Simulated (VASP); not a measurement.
Method: vdW-DF-cx, VASP's PBE PAW potentials (set 64) (plane waves; VASP 6.6.1).

VASP ran on this input.

### INCAR
```
SYSTEM = SnO
PREC = Accurate; ENCUT = 520; LREAL = .FALSE.
LASPH = .TRUE.
EDIFF = 1E-6; NELM = 100; ALGO = Normal
LMAXMIX = 4
ISMEAR = 1; SIGMA = 0.1
GGA = CX; LUSE_VDW = .TRUE.; AGGAC = 0.0
IBRION = 2; NSW = 60; ISIF = 3
EDIFFG = -0.02
LWAVE = .FALSE.; LCHARG = .FALSE.
```

### KPOINTS
```
Automatic mesh
0
Gamma
7 7 6
0 0 0
```

POSCAR:
```
SnO
1.0
  3.7906337445   0.0000000000   0.0000000000
  0.0000000000   3.7906337445   0.0000000000
  0.0000000000   0.0000000000   4.6922624935
Sn O
2 2
direct
  0.5000000000   1.0000000000   0.7516128518
  0.0000000000   0.5000000000   0.2483871482
  0.5000000000   0.5000000000   0.0000000000
  0.0000000000   0.0000000000   0.0000000000
```

POTCAR, in this order: Sn_d O (PBE.64 set). Program: vasp_std.

Output of the run:

**OSZICAR**
```
       N       E                     dE             d eps       ncg     rms          rms(c)
DAV:   1     0.405525884294E+03    0.40553E+03   -0.20596E+04  1944   0.259E+03
DAV:   2     0.381506302289E+02   -0.36738E+03   -0.36127E+03  2064   0.577E+02
DAV:   3    -0.148148779822E+02   -0.52966E+02   -0.52442E+02  2304   0.192E+02
DAV:   4    -0.169039894199E+02   -0.20891E+01   -0.20867E+01  2184   0.421E+01
DAV:   5    -0.169607790880E+02   -0.56790E-01   -0.56776E-01  2456   0.716E+00    0.112E+01
DAV:   6    -0.135907538850E+02    0.33700E+01   -0.22487E+01  3248   0.513E+01    0.463E+00
DAV:   7    -0.135842520331E+02    0.65019E-02   -0.20963E+00  2208   0.953E+00    0.248E+00
DAV:   8    -0.135831809060E+02    0.10711E-02   -0.52462E-01  2880   0.526E+00    0.100E+00
DAV:   9    -0.135628947086E+02    0.20286E-01   -0.15867E-01  2968   0.395E+00    0.246E-01
DAV:  10    -0.135649339132E+02   -0.20392E-02   -0.20280E-02  2800   0.132E+00    0.214E-01
DAV:  11    -0.135638894590E+02    0.10445E-02   -0.65476E-03  3056   0.781E-01    0.235E-02
DAV:  12    -0.135639742540E+02   -0.84795E-04   -0.75422E-04  2000   0.171E-01    0.437E-02
DAV:  13    -0.135639621840E+02    0.12070E-04   -0.47982E-05  3008   0.755E-02    0.169E-02
DAV:  14    -0.135639580364E+02    0.41476E-05   -0.18932E-05  2744   0.321E-02    0.474E-03
DAV:  15    -0.135639579524E+02    0.84008E-07   -0.18899E-06  1600   0.995E-03
   1 F= -.13563958E+02 E0= -.13563832E+02  d E =-.135640E+02
       N       E                     dE             d eps       ncg     rms          rms(c)
DAV:   1    -0.136941382197E+02   -0.13018E+00   -0.31083E+00  2464   0.293E+01    0.227E+00
DAV:   2    -0.135885819736E+02    0.10556E+00   -0.39291E-01  2536   0.710E+00    0.797E-01
DAV:   3    -0.135704129205E+02    0.18169E-01   -0.37302E-02  2392   0.401E+00    0.337E-01
DAV:   4    -0.135668103155E+02    0.36026E-02   -0.11757E-02  2544   0.199E+00    0.769E-02
DAV:   5    -0.135666681051E+02    0.14221E-03   -0.29017E-03  2848   0.636E-01    0.464E-02
DAV:   6    -0.135666049293E+02    0.63176E-04   -0.22410E-04  2888   0.160E-01    0.224E-02
DAV:   7    -0.135665998894E+02    0.50399E-05   -0.38487E-05  3040   0.773E-02    0.448E-03
DAV:   8    -0.135666006975E+02   -0.80805E-06   -0.78707E-06  2768   0.246E-02
   2 F= -.13566601E+02 E0= -.13566644E+02  d E =-.264275E-02
       N       E                     dE             d eps       ncg     rms          rms(c)
DAV:   1    -0.135825719182E+02   -0.15972E-01   -0.35647E-01  2504   0.957E+00    0.786E-01
DAV:   2    -0.135701235844E+02    0.12448E-01   -0.47409E-02  2552   0.244E+00    0.273E-01
DAV:   3    -0.135680139752E+02    0.21096E-02   -0.43904E-03  2456   0.143E+00    0.119E-01
DAV:   4    -0.135675835964E+02    0.43038E-03   -0.13988E-03  2560   0.701E-01    0.276E-02
DAV:   5    -0.135675739063E+02    0.96901E-05   -0.35489E-04  2760   0.221E-01    0.165E-02
DAV:   6    -0.135675685739E+02    0.53324E-05   -0.29362E-05  2912   0.563E-02    0.806E-03
DAV:   7    -0.135675685016E+02    0.72294E-07   -0.52402E-06  2080   0.288E-02
   3 F= -.13567569E+02 E0= -.13567551E+02  d E =-.361055E-02
       N       E                     dE             d eps       ncg     rms          rms(c)
DAV:   1    -0.135739778139E+02   -0.64092E-02   -0.55243E-01  2608   0.655E+00    0.465E-01
DAV:   2    -0.135705206628E+02    0.34572E-02   -0.16791E-02  2672   0.164E+00    0.220E-01
DAV:   3    -0.135692390184E+02    0.12816E-02   -0.29003E-03  2552   0.103E+00    0.705E-02
DAV:   4    -0.135691642594E+02    0.74759E-04   -0.68705E-04  2936   0.266E-01    0.218E-02
DAV:   5    -0.135691531197E+02    0.11140E-04   -0.70282E-05  2384   0.123E-01    0.732E-03
DAV:   6    -0.135691528016E+02    0.31805E-06   -0.48131E-06  1944   0.324E-02
   4 F= -.13569153E+02 E0= -.13569265E+02  d E =-.158430E-02
       N       E                     dE             d eps       ncg     rms          rms(c)
DAV:   1    -0.135701321192E+02   -0.97900E-03   -0.96934E-02  2552   0.272E+00    0.195E-01
DAV:   2    -0.135695586376E+02    0.57348E-03   -0.31404E-03  2744   0.696E-01    0.927E-02
DAV:   3    -0.135693299607E+02    0.22868E-03   -0.49780E-04  2496   0.433E-01    0.294E-02
DAV:   4    -0.135693165820E+02    0.13379E-04   -0.12428E-04  2928   0.109E-01    0.907E-03
DAV:   5    -0.135693138528E+02    0.27292E-05   -0.11567E-05  2288   0.502E-02    0.311E-03
DAV:   6    -0.135693137261E+02    0.12664E-06   -0.63529E-07   976   0.136E-02
   5 F= -.13569314E+02 E0= -.13569458E+02  d E =-.174522E-02
```

OUTCAR:
```
------------------------ aborting loop because EDIFF is reached ----------------------------------------
  FORCE on cell =-STRESS in cart. coord.  units (eV):
  Direction    XX          YY          ZZ          XY          YZ          ZX
  --------------------------------------------------------------------------------------
  Total       -0.0285230     -0.0285230      0.0501707      0.0000000      0.0000000      0.0000000
  in kB       -0.6667129     -0.6667129      1.1727168      0.0000000      0.0000000      0.0000000
  external PRESSURE =      -0.0535697 kB  Pullay stress =       0.0000000 kB
  volume of cell :       68.54
      direct lattice vectors                 reciprocal lattice vectors
     3.822914653  0.000000000  0.000000000     0.261580519  0.000000000  0.000000000
     0.000000000  3.822914653 -0.000000000     0.000000000  0.261580519  0.000000000
     0.000000000  0.000000000  4.690058250     0.000000000  0.000000000  0.213216968
 POSITION                                       TOTAL-FORCE (eV/Angst)
 -----------------------------------------------------------------------------------
      1.91146      0.00000      3.53317        -0.000000      0.000000      0.017042
      0.00000      1.91146      1.15689         0.000000      0.000000     -0.017042
      1.91146      1.91146     -0.00000         0.000000     -0.000000      0.000000
      0.00000      0.00000      4.69006         0.000000      0.000000      0.000000
 -----------------------------------------------------------------------------------
    total drift:                                0.000000      0.000000      0.000000
  FREE ENERGIE OF THE ION-ELECTRON SYSTEM (eV)
  ---------------------------------------------------
  free  energy   TOTEN  =       -13.5693137261 eV

  energy  without entropy=      -13.5697450606  energy(sigma->0) =      -13.56945750

 reached required accuracy - stopping structural energy minimisation
```
(Selected blocks of OUTCAR.)

CONTCAR:
```
SnO
   1.00000000000000
     3.8229146526615914    0.0000000000000000    0.0000000000000000
     0.0000000000000000    3.8229146526615914   -0.0000000000000000
     0.0000000000000000    0.0000000000000000    4.6900582501877901
  Sn              O
     2     2
Direct
     0.5000000000000000    0.0000000000000000    0.7533318391742425
     0.0000000000000000    0.5000000000000000    0.2466681608257575
     0.5000000000000000    0.5000000000000000    0.0000000000000000
     0.0000000000000000    0.0000000000000000    1.0000000000000000
```

**OUTCAR**
```
 val. band max:        7.1845748244   @ k =   0.0000   0.0000   0.0000

 cond. band min:       7.3610718898   @ k =   0.4286   0.4286   0.0000


 Fermi energy:         7.2509903014

 k-point     1 :       0.0000    0.0000    0.0000
  band No.  band energies     occupation
      1     -14.6654      2.00000
      2     -14.2558      2.00000
      3     -14.2558      2.00000
      4     -14.2421      2.00000
      5     -14.2123      2.00000
      6     -14.2057      2.00000
      7     -14.1479      2.00000
      8     -14.1434      2.00000
      9     -14.1213      2.00000
     10     -14.1213      2.00000
     11     -12.8080      2.00000
     12     -10.1881      2.00000
     13      -0.2492      2.00000
     14       0.3395      2.00000
     15       1.0324      2.00000
     16       1.0324      2.00000
     17       3.8333      2.00000
     18       4.1262      2.00000
     19       4.1262      2.00000
     20       7.1846      1.89346
     21       9.4521      0.00000
     22      11.6647      0.00000
     23      11.6647      0.00000
     24      12.0024      0.00000

 k-point     2 :       0.1429    0.0000    0.0000
  band No.  band energies     occupation
      1     -14.6533      2.00000
      2     -14.2519      2.00000
      3     -14.2495      2.00000
      4     -14.2450      2.00000
      5     -14.2126      2.00000
      6     -14.1993      2.00000
      7     -14.1979      2.00000
      8     -14.1534      2.00000
      9     -14.1270      2.00000
     10     -14.1240      2.00000
     11     -12.6396      2.00000
     12     -10.2901      2.00000
     13      -0.3652      2.00000
     14       0.3835      2.00000
     15       1.1645      2.00000
     16       1.1663      2.00000
     17       3.5391      2.00000
     18       3.9464      2.00000
     19       3.9537      2.00000
     20       7.1575      2.03397
     21      10.0160      0.00000
     22      10.4639      0.00000
     23      11.7947      0.00000
     24      12.4760      0.00000
...
```

Unless said otherwise, spin-orbit coupling is left out, though it shifts the bands of the heavy elements here.

The compound is SnO in the litharge structure. This run relaxes it. Symmetry was kept, so distortions that lower it aren't found. The start is the result of an earlier pass. The band edges printed are those on the k-mesh, which misses M (0.5, 0.5, 0), where the conduction band of SnO has its minimum. The gap between them is thus too wide, and the true one at this level may be closed.
